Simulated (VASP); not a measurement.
# InPt2 (Fm-3m) in VASP: a series of runs

The runs below take InPt2 through single point, relaxation of cell and atoms, with PBE.

Everything below comes from runs of VASP 6.6.1. Logs are shortened: lines on timing, memory, paths and dates and some standing lists are left out, and cuts for length are marked.

### Step 1. The cell of the first run

It takes space group Fm-3m (No. 225, cubic). The conventional cell has a = 6.205 Å, b = 6.205 Å, c = 6.205 Å, α = 90.00°, β = 90.00°, γ = 90.00°. In (site symmetry m-3m) is surrounded by 8 Pt at 2.69 Å. Pt (site symmetry -43m) has 4 In at 2.69 Å as nearest neighbours.

The cell was built by a generator and needn't be a form met in nature.

### Step 2. Single point, PBE (species swapped into the TiH2 type (Fm-3m, No. 225))

File INCAR:

```
SYSTEM = InPt2
ALGO     = Fast           ! electronic algorithm
EDIFF    = 1E-6           ! SCF threshold, eV
ENCUT    = 520            ! plane-wave cutoff, eV
GGA      = PE             ! functional
ISIF     = 2              ! what is computed and relaxed
ISMEAR   = 0              ! smearing method
LASPH    = .TRUE.         ! aspherical terms in the spheres
LCHARG   = .TRUE.         ! write CHGCAR
LELF     = .TRUE.         ! ELF
LREAL    = .FALSE.        ! projectors in reciprocal space
LVHAR    = .TRUE.       
LWAVE    = .FALSE.        ! write WAVECAR
NBANDS   = 24             ! bands
NELM     = 80             ! most SCF steps
PREC     = Accurate       ! precision mode
SIGMA    = 0.1            ! smearing width, eV
```

File KPOINTS:

```
k-points
0
G
  14 14 14
  0 0 0
```

File POSCAR:

```
InPt2
1.0
    0.0000000000      3.1024046553      3.1024046553
    3.1024046553      0.0000000000      3.1024046553
    3.1024046553      3.1024046553      0.0000000000
In Pt
1 2
Direct
    0.0000000000      0.0000000000      0.0000000000
    0.2500000000      0.2500000000      0.2500000000
    0.7500000000      0.7500000000      0.7500000000
```

Potentials or basis: VASP PAW PBE potentials, release 64 (In_d, Pt).

Launch:

```bash
$ cat potpaw_PBE.64/In_d/POTCAR potpaw_PBE.64/Pt/POTCAR > POTCAR
$ mpirun -np 1 vasp_std > vasp.out
```

OUTCAR:

```text
SYSTEM = InPt2
   EDIFF = 1E-6
   ENCUT = 520
   GGA = PE
   ISIF = 2
   ISMEAR = 0
   LASPH = .TRUE.
   LREAL = .FALSE.
   NELM = 80
   PREC = Accurate

 ion  position               nearest neighbor table
   1  0.000  0.000  0.000-   3 2.69   3 2.69   3 2.69   2 2.69   3 2.69   2 2.69   2 2.69   2 2.69

   2  0.250  0.250  0.250-   1 2.69   1 2.69   1 2.69   1 2.69   3 3.10   3 3.10   3 3.10   3 3.10
                             3 3.10   3 3.10
   3  0.750  0.750  0.750-   1 2.69   1 2.69   1 2.69   1 2.69   2 3.10   2 3.10   2 3.10   2 3.10
                             2 3.10   2 3.10

  LATTYP: Found a face centered cubic cell.
 ALAT       =     6.2048093106

  Lattice vectors:

 A1 = (   0.0000000000,   3.1024046553,   3.1024046553)
 A2 = (   3.1024046553,   0.0000000000,   3.1024046553)
 A3 = (   3.1024046553,   3.1024046553,   0.0000000000)

Analysis of symmetry for initial positions (statically):
=====================================================================
 Subroutine PRICEL returns:
 Original cell was already a primitive cell.

 Routine SETGRP: Setting up the symmetry group for a
 face centered cubic supercell.

 Subroutine GETGRP returns: Found 48 space group operations
 (whereof 48 operations were pure point group operations)
 out of a pool of 48 trial point group operations.

The static configuration has the point symmetry O_h .

Analysis of symmetry for dynamics (positions and initial velocities):
=====================================================================
 Subroutine PRICEL returns:
 Original cell was already a primitive cell.

 Routine SETGRP: Setting up the symmetry group for a
 face centered cubic supercell.

 Subroutine GETGRP returns: Found 48 space group operations
 (whereof 48 operations were pure point group operations)
 out of a pool of 48 trial point group operations.

The dynamic configuration has the point symmetry O_h .

 Subroutine INISYM returns: Found 48 space group operations
 (whereof 48 operations are pure point group operations),
 and found     1 'primitive' translations

----------------------------------------------------------------------------------------

                                     Primitive cell

  volume of cell :      59.7208

  direct lattice vectors                    reciprocal lattice vectors
     0.000000000  3.102404655  3.102404655    -0.161165307  0.161165307  0.161165307
     3.102404655  0.000000000  3.102404655     0.161165307 -0.161165307  0.161165307
     3.102404655  3.102404655  0.000000000     0.161165307  0.161165307 -0.161165307

  length of vectors
     4.387462739  4.387462739  4.387462739     0.279146501  0.279146501  0.279146501

  position of ions in fractional coordinates (direct lattice)
     0.000000000  0.000000000  0.000000000
     0.250000000  0.250000000  0.250000000
     0.750000000  0.750000000  0.750000000

  ion indices of the primitive-cell ions
   primitive index   ion index
                 1           1
                 2           2
                 3           3

----------------------------------------------------------------------------------------

 KPOINTS: k-points

Automatic generation of k-mesh.
 Grid dimensions read from file:
 generate k-points for:   14   14   14

 Generating k-lattice:

  Cartesian coordinates                     Fractional coordinates (reciprocal lattice)
    -0.011511808  0.011511808  0.011511808     0.071428571  0.000000000  0.000000000
     0.011511808 -0.011511808  0.011511808     0.000000000  0.071428571  0.000000000
     0.011511808  0.011511808 -0.011511808     0.000000000  0.000000000  0.071428571

  Length of vectors
     0.019939036  0.019939036  0.019939036

  Shift w.r.t. Gamma in fractional coordinates (k-lattice)
     0.000000000  0.000000000  0.000000000

 Subroutine IBZKPT returns following result:
 ===========================================

 Found    104 irreducible k-points:

 Following reciprocal coordinates:
            Coordinates               Weight
  0.000000  0.000000  0.000000      1.000000
[... 52 lines left out ...]
      6      -0.9233      2.00000
[... 16 lines left out ...]
     23      15.2723      0.00000
     24      16.0906      0.00000

 k-point     4 :       0.2143    0.0000    0.0000
  band No.  band energies     occupation
      1      -6.1115      2.00000
      2      -6.0939      2.00000
      3      -6.0939      2.00000
      4      -5.9817      2.00000
      5      -5.9817      2.00000
      6      -0.6051      2.00000
[... 16 lines left out ...]
     23      15.8966      0.00000
     24      16.1697      0.00000

 k-point     5 :       0.2857    0.0000    0.0000
  band No.  band energies     occupation
      1      -6.1231      2.00000
      2      -6.0949      2.00000
      3      -6.0949      2.00000
      4      -5.9760      2.00000
      5      -5.9760      2.00000
      6      -0.1857      2.00000
[... 16 lines left out ...]
     23      15.8316      0.00000
     24      17.0469      0.00000

 k-point     6 :       0.3571    0.0000    0.0000
  band No.  band energies     occupation
      1      -6.1340      2.00000
      2      -6.0958      2.00000
      3      -6.0958      2.00000
      4      -5.9708      2.00000
      5      -5.9708      2.00000
      6       0.2893      2.00000
[... 16 lines left out ...]
     23      15.6425      0.00000
     24      18.2661      0.00000
[... 379 lines left out ...]
 k-point    21 :      -0.0714    0.0714    0.0000
  band No.  band energies     occupation
      1      -6.0986      2.00000
      2      -6.0932      2.00000
      3      -6.0924      2.00000
      4      -5.9896      2.00000
      5      -5.9871      2.00000
      6      -1.0104      2.00000
[... 16 lines left out ...]
     23      15.4623      0.00000
     24      16.2347      0.00000

 k-point    22 :       0.1429    0.1429    0.0000
  band No.  band energies     occupation
      1      -6.1073      2.00000
      2      -6.0918      2.00000
      3      -6.0918      2.00000
      4      -5.9908      2.00000
      5      -5.9799      2.00000
      6      -0.8398      2.00000
[... 16 lines left out ...]
     23      16.3365      0.00000
     24      17.1301      0.00000

 k-point    23 :       0.2143    0.1429    0.0000
  band No.  band energies     occupation
      1      -6.1152      2.00000
      2      -6.0926      2.00000
      3      -6.0917      2.00000
      4      -5.9894      2.00000
      5      -5.9739      2.00000
      6      -0.6100      2.00000
[... 16 lines left out ...]
     23      16.7385      0.00000
     24      17.9925      0.00000

 k-point    24 :       0.2857    0.1429    0.0000
  band No.  band energies     occupation
      1      -6.1238      2.00000
      2      -6.0952      2.00000
      3      -6.0922      2.00000
      4      -5.9859      2.00000
      5      -5.9677      2.00000
      6      -0.2679      2.00000
[... 16 lines left out ...]
     23      16.9764      0.00000
     24      18.2098      0.00000

 [... further k-points ...]

------------------------ aborting loop because EDIFF is reached ----------------------------------------

  FORCE on cell =-STRESS in cart. coord.  units (eV):
  Direction    XX          YY          ZZ          XY          YZ          ZX
  --------------------------------------------------------------------------------------
  -------------------------------------------------------------------------------------
  Total        0.0053557      0.0053557      0.0053557     -0.0000000      0.0000000     -0.0000000
  in kB        0.1436817      0.1436817      0.1436817     -0.0000000      0.0000000     -0.0000000
  external PRESSURE =       0.1436817 kB  Pullay stress =       0.0000000 kB

 VOLUME and BASIS-vectors are now :
 -----------------------------------------------------------------------------
  energy-cutoff  :      520.00
  volume of cell :       59.72
      direct lattice vectors                 reciprocal lattice vectors
     0.000000000  3.102404655  3.102404655    -0.161165307  0.161165307  0.161165307
     3.102404655  0.000000000  3.102404655     0.161165307 -0.161165307  0.161165307
     3.102404655  3.102404655  0.000000000     0.161165307  0.161165307 -0.161165307

 POSITION                                       TOTAL-FORCE (eV/Angst)
 -----------------------------------------------------------------------------------
      0.00000      0.00000      0.00000         0.000000      0.000000     -0.000000
      1.55120      1.55120      1.55120         0.000000      0.000000      0.000000
      4.65361      4.65361      4.65361        -0.000000     -0.000000     -0.000000
 -----------------------------------------------------------------------------------
    total drift:                                0.000000      0.000000      0.000000

  FREE ENERGIE OF THE ION-ELECTRON SYSTEM (eV)
  ---------------------------------------------------
  free  energy   TOTEN  =       -15.0962903527 eV

  energy  without entropy=      -15.0916726948  energy(sigma->0) =      -15.09398152
```

It took 2 min on 1 thread of Intel Xeon Platinum 8488C (Sapphire Rapids), shared host; peak memory 0.31 GiB.

Results:

```yaml
Free_energy: -15.0963 eV
Pressure: 0.0 GPa
Band_gap_on_the_k_mesh: none (metal or under the smearing width)
```

### Step 3. Relaxation of cell and atoms, PBE (species swapped into the TiH2 type (Fm-3m, No. 225))

File INCAR:

```
SYSTEM = InPt2
PREC = Accurate
ENCUT = 600
EDIFF = 1E-6
ISMEAR = 0
SIGMA = 0.1
LREAL = .FALSE.
LASPH = .TRUE.
NELM = 100
ALGO = Fast
ISIF = 3
LWAVE = .FALSE.
LCHARG = .FALSE.
GGA = PE
IBRION = 2
NSW = 100
EDIFFG = -0.01
```

File KPOINTS:

```
regular mesh
0
G
  14 14 14
  0 0 0
```

File POSCAR:

```
InPt2
1.0
    0.0000000000      3.1013882612      3.1013882612
    3.1013882612      0.0000000000      3.1013882612
    3.1013882612      3.1013882612      0.0000000000
In Pt
1 2
Direct
    0.0000000000      0.0000000000      0.0000000000
    0.2500000000      0.2500000000      0.2500000000
    0.7500000000      0.7500000000      0.7500000000
```

Potentials or basis: VASP PAW PBE potentials, release 64 (In_d, Pt).

Launch:

```bash
$ cat potpaw_PBE.64/In_d/POTCAR potpaw_PBE.64/Pt/POTCAR > POTCAR
$ mpirun -np 1 vasp_std > vasp.out
```

Wall time 4.1 min (1 thread of Intel Xeon Platinum 8488C (Sapphire Rapids), shared host); peak memory 0.33 GiB.

Results (log left out):

| Item | Value |
| --- | --- |
| Free energy | -15.0964 eV |
| Relaxed volume | 19.91 Å³/atom |
| Relaxed cell | a = 4.388 Å, b = 4.388 Å, c = 4.388 Å, α = 60.00°, β = 60.00°, γ = 60.00° |
| Space group after relaxing (to 0.05 Å) | Fm-3m (No. 225) |
| Energy gained by relaxing | 0.0 meV/atom |
| Ionic steps | 3 |
| Pressure after relaxing | 0.0 GPa |
| Band gap on the k mesh | none (metal or under the smearing width) |

Final structure:
```yaml
crystal:
  lattice:
    - [0.00000, 3.10281, 3.10281]
    - [3.10281, 0.00000, 3.10281]
    - [3.10281, 3.10281, 0.00000]
  atoms:
    - { symbol: In, position: [0.00000, 0.00000, 0.00000] }
    - { symbol: Pt, position: [0.25000, 0.25000, 0.25000] }
    - { symbol: Pt, position: [0.75000, 0.75000, 0.75000] }
```

Levels at points of the mesh, in eV from the Fermi level:
```csv
k point,band 12,band 13,band 14,band 15,band 16,band 17,band 18,band 19,band 20
"(0.00, 0.00, 0.00)",-0.98,-0.98,-0.98,-0.09,-0.09,5.55,5.73,5.73,5.73
"(0.50, 0.00, 0.00)",-2.17,-2.17,-2.14,-1.88,-1.88,-1.44,5.29,5.42,5.42
"(0.50, 0.50, 0.00)",-2.15,-1.68,-1.68,-1.04,-0.16,0.58,0.59,0.59,3.46
```

The run has no spin-orbit coupling, so splittings on Pt are missing.

### Step 4. Single point, PBE (species swapped into the TiH2 type (Fm-3m, No. 225))

File INCAR:

```
ALGO     = Normal         # electronic algorithm
EDIFF    = 1E-6           # SCF threshold, eV
ENCUT    = 520            # plane-wave cutoff, eV
GGA      = PE             # functional
ISIF     = 2              # what is computed and relaxed
ISMEAR   = 0              # smearing method
LASPH    = T              # aspherical terms in the spheres
LCHARG   = F              # write CHGCAR
LREAL    = F              # projectors in reciprocal space
LWAVE    = F              # write WAVECAR
NBANDS   = 24             # bands
NELM     = 80             # most SCF steps
PREC     = Accurate       # precision mode
SIGMA    = 0.1            # smearing width, eV
```

File KPOINTS:

```
k-points
0
Gamma
  6 6 6
```

File POSCAR:

```
InPt2
1.0
    0.0000000000      2.8585970500      2.8585970500
    2.8585970500      0.0000000000      2.8585970500
    2.8585970500      2.8585970500      0.0000000000
In Pt
1 2
Direct
    0.0000000000      0.0000000000      0.0000000000
    0.2500000000      0.2500000000      0.2500000000
    0.7500000000      0.7500000000      0.7500000000
```

Launch:

```bash
$ cat potpaw_PBE.64/In_d/POTCAR potpaw_PBE.64/Pt/POTCAR > POTCAR
$ mpirun -np 1 vasp_std > vasp.out
```

Run time: 13 s. Hardware: 1 thread of Intel Xeon Platinum 8488C (Sapphire Rapids), shared host; peak memory 0.17 GiB.

Results (log left out):

```yaml
Free_energy: -13.1230 eV
Pressure: 61.8 GPa
Band_gap_on_the_k_mesh: none (metal or under the smearing width)
```

Levels at points of the mesh, in eV from the Fermi level:
| k point | band 13 | band 14 | band 15 | band 16 | band 17 | band 18 | band 19 | band 20 |
| --- | --- | --- | --- | --- | --- | --- | --- | --- |
| (0.00, 0.00, 0.00) | -1.07 | -1.07 | 0.18 | 0.18 | 6.59 | 6.71 | 6.71 | 6.71 |
| (0.50, 0.00, 0.00) | -3.03 | -2.90 | -2.38 | -2.38 | -1.63 | 6.95 | 6.95 | 7.69 |
| (0.50, 0.50, 0.00) | -2.03 | -2.03 | -1.27 | 0.07 | 0.24 | 0.24 | 1.16 | 5.26 |

Caveat: the pressure on the cell as given is tens of GPa. The run has no spin-orbit coupling, so splittings on Pt are missing.

### Step 5. Single point, PBE (species swapped into the TiH2 type (Fm-3m, No. 225))

File INCAR:

```
PREC = Accurate
ENCUT = 520
EDIFF = 1E-7
ISMEAR = 0
SIGMA = 0.1
LREAL = F
LASPH = T
NELM = 60
ALGO = Normal
ISIF = 2
LWAVE = F
LCHARG = T
GGA = PE
LELF = T
LVHAR = T
NBANDS = 24
```

File KPOINTS:

```
regular mesh
0
Gamma
  6 6 6
```

File POSCAR:

```
InPt2
1.0
    0.0000000000      3.1013882612      3.1013882612
    3.1013882612      0.0000000000      3.1013882612
    3.1013882612      3.1013882612      0.0000000000
In Pt
1 2
Direct
    0.0000000000      0.0000000000      0.0000000000
    0.2500000000      0.2500000000      0.2500000000
    0.7500000000      0.7500000000      0.7500000000
```

Launch:

```bash
$ cat potpaw_PBE.64/In_d/POTCAR potpaw_PBE.64/Pt/POTCAR > POTCAR
$ mpirun -np 1 vasp_std > vasp.out
```

Wall time 19 s (1 thread of Intel Xeon Platinum 8488C (Sapphire Rapids), shared host); peak memory 0.2 GiB.

It converged, with:

```yaml
Free_energy: -15.0759 eV
Pressure: 0.2 GPa
Band_gap_on_the_k_mesh: none (metal or under the smearing width)
```

Levels at points of the mesh, in eV from the Fermi level:
| k point | band 13 | band 14 | band 15 | band 16 | band 17 | band 18 | band 19 | band 20 |
| --- | --- | --- | --- | --- | --- | --- | --- | --- |
| (0.00, 0.00, 0.00) | -0.87 | -0.87 | 0.02 | 0.02 | 5.68 | 5.86 | 5.86 | 5.86 |
| (0.50, 0.00, 0.00) | -2.06 | -2.03 | -1.77 | -1.77 | -1.33 | 5.42 | 5.55 | 5.55 |
| (0.50, 0.50, 0.00) | -1.57 | -1.57 | -0.94 | -0.05 | 0.70 | 0.70 | 0.70 | 3.59 |

The run has no spin-orbit coupling, so splittings on Pt are missing.

### Step 6. Relaxation of cell and atoms, PBE (species swapped into the TiH2 type (Fm-3m, No. 225))

File INCAR:

```
SYSTEM = InPt2
PREC = Accurate
ENCUT = 600
EDIFF = 1E-6
ISMEAR = 0
SIGMA = 0.1
LREAL = .False.
LASPH = .True.
NELM = 80
ALGO = Normal
ISIF = 3
LWAVE = .False.
LCHARG = .False.
GGA = PE
IBRION = 2
NSW = 90
EDIFFG = -0.04
```

File KPOINTS:

```
regular mesh
0
Gamma
  6 6 6
  0 0 0
```

File POSCAR:

```
InPt2
1.0
    0.0000000000      2.8585970500      2.8585970500
    2.8585970500      0.0000000000      2.8585970500
    2.8585970500      2.8585970500      0.0000000000
In Pt
1 2
Direct
    0.0000000000      0.0000000000      0.0000000000
    0.2500000000      0.2500000000      0.2500000000
    0.7500000000      0.7500000000      0.7500000000
```

Potentials or basis: VASP PAW PBE potentials, release 64 (In_d, Pt).

Launch:

```bash
$ cat potpaw_PBE.64/In_d/POTCAR potpaw_PBE.64/Pt/POTCAR > POTCAR
$ mpirun -np 1 vasp_std > vasp.out
```

Run time: 44 s. Hardware: 1 thread of Intel Xeon Platinum 8488C (Sapphire Rapids), shared host; peak memory 0.19 GiB.

The run converged. Its results:

* Free energy: -15.0690 eV
* Relaxed volume: 19.91 Å³/atom
* Relaxed cell: a = 4.388 Å, b = 4.388 Å, c = 4.388 Å, α = 60.00°, β = 60.00°, γ = 60.00°
* Space group after relaxing (to 0.05 Å): Fm-3m (No. 225)
* Energy gained by relaxing: 648.7 meV/atom
* Ionic steps: 5
* Pressure after relaxing: 0.1 GPa
* Band gap on the k mesh: none (metal or under the smearing width)

The path:
```
step  energy change (eV)  largest force (eV/Å)  pressure (GPa)  volume (Å³)
   1              0.0000                0.0000           61.91        46.72
   2              1.8179                0.0000          -16.85       100.36
   3             -1.8976                0.0000           -5.31        62.55
   4             -1.9392                0.0000           -2.11        60.77
   5             -1.9460                0.0000            0.05        59.72
```

Final structure:
```
CELL_PARAMETERS angstrom
0.00000 3.10245 3.10245
3.10245 0.00000 3.10245
3.10245 3.10245 0.00000
ATOMIC_POSITIONS crystal
In 0.00000 0.00000 0.00000
Pt 0.25000 0.25000 0.25000
Pt 0.75000 0.75000 0.75000
```

Levels at points of the mesh, in eV from the Fermi level:
| k point | band 14 | band 15 | band 16 | band 17 | band 18 | band 19 |
| --- | --- | --- | --- | --- | --- | --- |
| (0.00, 0.00, 0.00) | -0.87 | 0.02 | 0.02 | 5.68 | 5.85 | 5.85 |
| (0.50, 0.00, 0.00) | -2.03 | -1.76 | -1.76 | -1.33 | 5.41 | 5.54 |
| (0.50, 0.50, 0.00) | -1.57 | -0.93 | -0.05 | 0.70 | 0.71 | 0.71 |

Caveat: the volume moved by over 15 % at a fixed basis, so the end points are rough.

### Step 7. Summary

| task | cell | k mesh | cutoff (eV) | gap on the mesh (eV) | pressure (GPa) | relaxed volume (Å³/atom) |
| --- | --- | --- | --- | --- | --- | --- |
| single point | species swapped into the TiH2 type (Fm-3m, No. 225) | 14 × 14 × 14 | 520 | none | 0.0 | - |
| relaxation of cell and atoms | relaxed from: species swapped into the TiH2 type (Fm-3m, No. 225) | 14 × 14 × 14 | 600 | none | 0.0 | 19.91 |
| single point | species swapped into the TiH2 type (Fm-3m, No. 225) | 6 × 6 × 6 | 520 | none | 0.2 | - |
| relaxation of cell and atoms | relaxed from: species swapped into the TiH2 type (Fm-3m, No. 225) | 6 × 6 × 6 | 600 | none | 0.1 | 19.91 |

Alike in all rows: level PBE; potentials or basis VASP PAW PBE potentials, release 64 (In_d, Pt); no spin polarisation; smearing gaussian 0.1 eV.

Caveats: the volume moved by over 15 % at a fixed basis, so the end points are rough (some runs).

Absolute energies hang on the potentials; compare differences alone.
